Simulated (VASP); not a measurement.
# MoSeS in VASP: single point with PBEsol+D4

Aim: the single point of MoSeS with PBEsol+D4.

Program: VASP 6.6.1. These are calculated values, not measurements. Logs are shortened: lines on timing, memory, paths and dates and some standing lists are left out, and cuts for length are marked.

### 1 The structure

The cell holds a slab with vacuum, 3 atoms: a = 3.236 Å, b = 3.236 Å, c = 24.520 Å, α = 90.00°, β = 90.00°, γ = 120.00°.

The cell was built by a generator and needn't be a form met in nature.

### 2 Single point, PBEsol+D4

Input file INCAR:

```
SYSTEM = MoSeS
ALGO = Fast
DIPOL = 0.5 0.5 0.632
EDIFF = 1E-6
ENCUT = 520
GGA = PS
IDIPOL = 3
ISIF = 2
ISMEAR = 0
IVDW = 13
LASPH = .TRUE.
LCHARG = .TRUE.
LDIPOL = .TRUE.
LELF = .TRUE.
LREAL = .FALSE.
LVACPOTAV = .TRUE.
LVHAR = .TRUE.
LWAVE = .FALSE.
NBANDS = 20
NELM = 100
PREC = Accurate
SIGMA = 0.04
```

Input file KPOINTS:

```
k-points
0
G
  12 12 1
  0 0 0
```

Input file POSCAR:

```
MoSeS
1.0
    3.2356011325      0.0000000000      0.0000000000
   -1.6178005663      2.8021127773      0.0000000000
    0.0000000000      0.0000000000     24.5200000000
S Mo Se
1 1 1
Direct
    0.6666666667      0.3333333333      0.5676602587
    0.3333333333      0.6666666667      0.6291157487
    0.6666666667      0.3333333333      0.6977852171
```

Potentials or basis: VASP PAW PBE potentials, release 64 (S, Mo_sv, Se).

Command:

```
$ cat potpaw_PBE.64/S/POTCAR potpaw_PBE.64/Mo_sv/POTCAR potpaw_PBE.64/Se/POTCAR > POTCAR
$ mpirun -np 1 vasp_std > vasp.out
```

OUTCAR:

```text
SYSTEM = MoSeS
   EDIFF = 1E-6
   ENCUT = 520
   GGA = PS
   ISIF = 2
   ISMEAR = 0
   IVDW = 13
   LASPH = .TRUE.
   LREAL = .FALSE.
   NELM = 100
   PREC = Accurate

 ion  position               nearest neighbor table
   1  0.667  0.333  0.568-   2 2.40   2 2.40   2 2.40
   2  0.333  0.667  0.629-   1 2.40   1 2.40   1 2.40   3 2.51   3 2.51   3 2.51
   3  0.667  0.333  0.698-   2 2.51   2 2.51   2 2.51

  LATTYP: Found a hexagonal cell.
 ALAT       =     3.2356011325
 C/A-ratio  =     7.5781899548

  Lattice vectors:

 A1 = (   3.2356011325,   0.0000000000,   0.0000000000)
 A2 = (  -1.6178005663,   2.8021127773,   0.0000000000)
 A3 = (   0.0000000000,   0.0000000000,  24.5200000000)

Analysis of symmetry for initial positions (statically):
=====================================================================
 Subroutine PRICEL returns:
 Original cell was already a primitive cell.

 Routine SETGRP: Setting up the symmetry group for a
 hexagonal supercell.

 Subroutine GETGRP returns: Found  6 space group operations
 (whereof  6 operations were pure point group operations)
 out of a pool of 24 trial point group operations.

The static configuration has the point symmetry C_3v.

Analysis of symmetry for dynamics (positions and initial velocities):
=====================================================================
 Subroutine PRICEL returns:
 Original cell was already a primitive cell.

 Routine SETGRP: Setting up the symmetry group for a
 hexagonal supercell.

 Subroutine GETGRP returns: Found  6 space group operations
 (whereof  6 operations were pure point group operations)
 out of a pool of 24 trial point group operations.

The dynamic configuration has the point symmetry C_3v.

 Subroutine INISYM returns: Found  6 space group operations
 (whereof  6 operations are pure point group operations),
 and found     1 'primitive' translations

----------------------------------------------------------------------------------------

                                     Primitive cell

  volume of cell :     222.3111

  direct lattice vectors                    reciprocal lattice vectors
     3.235601132  0.000000000  0.000000000     0.309061581  0.178436787  0.000000000
    -1.617800566  2.802112777  0.000000000     0.000000000  0.356873573  0.000000000
     0.000000000  0.000000000 24.520000000     0.000000000  0.000000000  0.040783034

  length of vectors
     3.235601132  3.235601133 24.520000000     0.356873573  0.356873573  0.040783034

  position of ions in fractional coordinates (direct lattice)
     0.666666667  0.333333333  0.567660259
     0.333333333  0.666666667  0.629115749
     0.666666667  0.333333333  0.697785217

  ion indices of the primitive-cell ions
   primitive index   ion index
                 1           1
                 2           2
                 3           3

----------------------------------------------------------------------------------------

 KPOINTS: k-points

Automatic generation of k-mesh.
 Grid dimensions read from file:
 generate k-points for:   12   12    1

 Generating k-lattice:

  Cartesian coordinates                     Fractional coordinates (reciprocal lattice)
     0.025755132  0.014869732  0.000000000     0.083333333 -0.000000000  0.000000000
     0.000000000  0.029739464  0.000000000     0.000000000  0.083333333  0.000000000
     0.000000000  0.000000000  0.040783034     0.000000000  0.000000000  1.000000000

  Length of vectors
     0.029739464  0.029739464  0.040783034

  Shift w.r.t. Gamma in fractional coordinates (k-lattice)
     0.000000000  0.000000000  0.000000000

 Subroutine IBZKPT returns following result:
 ===========================================

 Found     19 irreducible k-points:

 Following reciprocal coordinates:
            Coordinates               Weight
  0.000000  0.000000  0.000000      1.000000
  0.083333 -0.000000  0.000000      6.000000
  0.166667 -0.000000  0.000000      6.000000
  0.250000 -0.000000  0.000000      6.000000
  0.333333  0.000000  0.000000      6.000000
  0.416667 -0.000000  0.000000      6.000000
[... 11 lines left out ...]
  0.333333  0.250000  0.000000     12.000000
  0.333333  0.333333  0.000000      2.000000
   k-points           NKPTS =     19   k-points in BZ     NKDIM =     19   number of bands    NBANDS=     20
   number of dos      NEDOS =    301   number of ions     NIONS =      3
   total plane-waves  NPLWV = 110592
   dimension x,y,z NGX =    24 NGY =   24 NGZ =  192
   dimension x,y,z NGXF=    48 NGYF=   48 NGZF=  384
   ions per type =               1   1   1
   NGX,Y,Z   is equivalent  to a cutoff of  12.33, 12.33, 13.02 a.u.
   NGXF,Y,Z  is equivalent  to a cutoff of  24.66, 24.66, 26.04 a.u.
 SYSTEM =  MoSeS
   PREC   = accura    normal or accurate (medium, high low for compatibility)
   ISTART =      0    job   : 0-new  1-cont  2-samecut
   ICHARG =      2    charge: 1-file 2-atom 10-const
   ISPIN  =      1    spin polarized calculation?
   LNONCOLLINEAR =      F non collinear calculations
   LSORBIT =      F    spin-orbit coupling
   LASPH  =      T    aspherical Exc in radial PAW
   ENCUT  =  520.0 eV  38.22 Ry    6.18 a.u.   6.02  6.02 45.59*2*pi/ulx,y,z
   NELM   =    100;   NELMIN=  2; NELMDL= -5     # of ELM steps
   EDIFF  = 0.1E-05   stopping-criterion for ELM
[... 8 lines left out ...]
   TEBEG  =    0.0;   TEEND  =   0.0 temperature during run
   PSTRESS=    0.0 pullay stress
   NELECT =      26.0000    total number of electrons
   NUPDOWN=      -1.0000    fix difference up-down
   EMIN   =  10.00;   EMAX   =-10.00  energy-range for DOS
   EFERMI =   0.00;   METHOD = LEGACY
   ISMEAR =     0;   SIGMA  =   0.04  broadening in eV -4-tet -1-fermi 0-gaus
   EFERMI_NEDOS =   21; number of points for ismear=-14 and -15
   IALGO  =     68    algorithm
   IMIX   =      4    mixing-type and parameters
     AMIX     =   0.40;   BMIX     =  1.00
     AMIX_MAG =   1.60;   BMIX_MAG =  1.00
  volume/ion in A,a.u.               =      74.10       500.08
  Fermi-wavevector in a.u.,A,eV,Ry     =   0.800594  1.512903  8.720662  0.640951
  Thomas-Fermi vector in A             =   1.907919
   LORBIT       =      0    0 simple, 1 ext, 2 COOP (PROOUT), +10 PAW based schemes
   GGA     = PS    functional components
   LHFCALC =     F    Hartree Fock is set to
   AEXX    =    0.0000 exact exchange contribution
   IVDW    =    13    specifies the selected vdW correction
   LEPSILON=     F    determine dielectric tensor
   LRPA    =     F    only Hartree local field effects (RPA)
 non-spin polarized calculation
 RMM-DIIS sequential band-by-band and
 Gauss-broadening in eV      SIGMA  =   0.04
  energy-cutoff  :      520.00
  volume of cell :      222.31
 maximum number of plane-waves:      6043
   NGX = 13   NGY = 13   NGZ = 91

 dipolmoment           0.000000      0.000000      0.000017 electrons x Angstroem

 number of electron      26.0000000 magnetization

 dipolmoment           0.000000      0.000000     -0.035076 electrons x Angstroem

 Free energy of the ion-electron system (eV)
  ---------------------------------------------------
  ext. energy  EPLUGINS =         0.00000000
  ---------------------------------------------------
  free energy    TOTEN  =       -22.47384155 eV

  energy without entropy =      -22.47384155  energy(sigma->0) =      -22.47384155

 E-fermi :  -2.2446     XC(G=0):  -3.1948

 val. band max:       -2.5777291149   @ k =   0.0000   0.0000   0.0000
 cond. band min:      -1.0664958946   @ k =   0.3333   0.3333   0.0000
 fundamental gap:      1.5112332203
 Fermi energy:        -2.2445554327

 k-point     1 :       0.0000    0.0000    0.0000
  band No.  band energies     occupation
      1     -63.3205      2.00000
      2     -37.5153      2.00000
      3     -37.3127      2.00000
      4     -37.3127      2.00000
      5     -16.9147      2.00000
      6     -15.5307      2.00000
[... 12 lines left out ...]
     19       3.0381      0.00000
     20       3.2015      0.00000

 k-point     2 :       0.0833   -0.0000    0.0000
  band No.  band energies     occupation
      1     -63.3184      2.00000
      2     -37.5108      2.00000
      3     -37.3348      2.00000
      4     -37.3177      2.00000
      5     -16.8144      2.00000
      6     -15.4832      2.00000
[... 12 lines left out ...]
     19       3.2238      0.00000
     20       3.8464      0.00000

 k-point     3 :       0.1667   -0.0000    0.0000
  band No.  band energies     occupation
      1     -63.3128      2.00000
      2     -37.4987      2.00000
      3     -37.3948      2.00000
      4     -37.3314      2.00000
      5     -16.5277      2.00000
      6     -15.3482      2.00000
[... 12 lines left out ...]
     19       3.6178      0.00000
     20       3.7367      0.00000

 k-point     4 :       0.2500   -0.0000    0.0000
  band No.  band energies     occupation
      1     -63.3050      2.00000
      2     -37.4821      2.00000
      3     -37.4757      2.00000
      4     -37.3501      2.00000
      5     -16.0997      2.00000
      6     -15.1497      2.00000
[... 12 lines left out ...]
     19       4.1925      0.00000
     20       4.3259      0.00000

 k-point     5 :       0.3333    0.0000    0.0000
  band No.  band energies     occupation
      1     -63.2973      2.00000
      2     -37.5558      2.00000
      3     -37.4652      2.00000
      4     -37.3687      2.00000
      5     -15.6142      2.00000
      6     -14.9305      2.00000
[... 12 lines left out ...]
     19       4.7877      0.00000
     20       4.9797      0.00000
[... 238 lines left out ...]
      6     -14.6027      2.00000
[... 12 lines left out ...]
     19       6.0371      0.00000
     20       6.4636      0.00000

 k-point    17 :       0.2500    0.2500    0.0000
  band No.  band energies     occupation
      1     -63.2896      2.00000
      2     -37.5756      2.00000
      3     -37.4484      2.00000
      4     -37.4481      2.00000
      5     -15.0735      2.00000
      6     -14.6673      2.00000
[... 12 lines left out ...]
     19       5.4460      0.00000
     20       5.8466      0.00000

 k-point    18 :       0.3333    0.2500    0.0000
  band No.  band energies     occupation
      1     -63.2867      2.00000
      2     -37.5798      2.00000
      3     -37.4801      2.00000
      4     -37.4423      2.00000
      5     -14.8543      2.00000
      6     -14.5568      2.00000
[... 12 lines left out ...]
     19       5.2815      0.00000
     20       6.4414      0.00000

 k-point    19 :       0.3333    0.3333    0.0000
  band No.  band energies     occupation
      1     -63.2857      2.00000
      2     -37.5566      2.00000
      3     -37.5167      2.00000
      4     -37.4400      2.00000
      5     -14.7759      2.00000
      6     -14.5119      2.00000
[... 12 lines left out ...]
     19       4.5855      0.00000
     20       6.8179      0.00000

------------------------ aborting loop because EDIFF is reached ----------------------------------------

  DFT-D4 for vdW energy calculation

  Edisp (eV):   -0.52630

  FORCE on cell =-STRESS in cart. coord.  units (eV):
  Direction    XX          YY          ZZ          XY          YZ          ZX
  --------------------------------------------------------------------------------------
  -------------------------------------------------------------------------------------
  Total      -1.27322    -1.27322     0.15265     0.00000     0.00000     0.00000
  in kB      -9.17597    -9.17597     1.10016     0.00000     0.00000     0.00000
  external pressure =       -5.75 kB  Pullay stress =        0.00 kB

 VOLUME and BASIS-vectors are now :
 -----------------------------------------------------------------------------
  energy-cutoff  :      520.00
  volume of cell :      222.31
      direct lattice vectors                 reciprocal lattice vectors
     3.235601132  0.000000000  0.000000000     0.309061581  0.178436787  0.000000000
    -1.617800566  2.802112777  0.000000000     0.000000000  0.356873573  0.000000000
     0.000000000  0.000000000 24.520000000     0.000000000  0.000000000  0.040783034

 POSITION                                       TOTAL-FORCE (eV/Angst)
 -----------------------------------------------------------------------------------
      1.61780      0.93404     13.91903        -0.000000     -0.000000     -0.066741
     -0.00000      1.86808     15.42592         0.000000      0.000000      0.030542
      1.61780      0.93404     17.10969         0.000000      0.000000      0.036200
 -----------------------------------------------------------------------------------
    total drift:                                0.000000     -0.000000      0.000071

  FREE ENERGIE OF THE ION-ELECTRON SYSTEM (eV)
  ---------------------------------------------------
  free  energy   TOTEN  =       -23.0001446564 eV

  energy  without entropy=      -23.0001446564  energy(sigma->0) =      -23.00014466

 vacuum level on the upper side and lower side of the slab         2.727         3.427
```

It took 1.9 min on 1 thread of Intel Xeon 6975P-C (Granite Rapids), shared host; peak memory 0.37 GiB.

Results:

```yaml
Free_energy: -23.0001 eV
Largest_force: 0.067 eV/Å
Band_gap_on_the_k_mesh: 1.51 eV, indirect (least direct gap 1.58 eV)
Dispersion_energy_per_atom: -0.175 eV
Ionisation_potential_of_the_upper_face: 5.30 eV
```

Forces on the atoms (eV/Å):
```
S    0.000  0.000 -0.067
Mo   0.000  0.000  0.031
Se   0.000  0.000  0.036
```

Caveat: the PAW data sets were made with another functional, which shifts forces and pressure a little. Expect the measured gap to be larger: semilocal functionals such as PBEsol lack the derivative discontinuity.
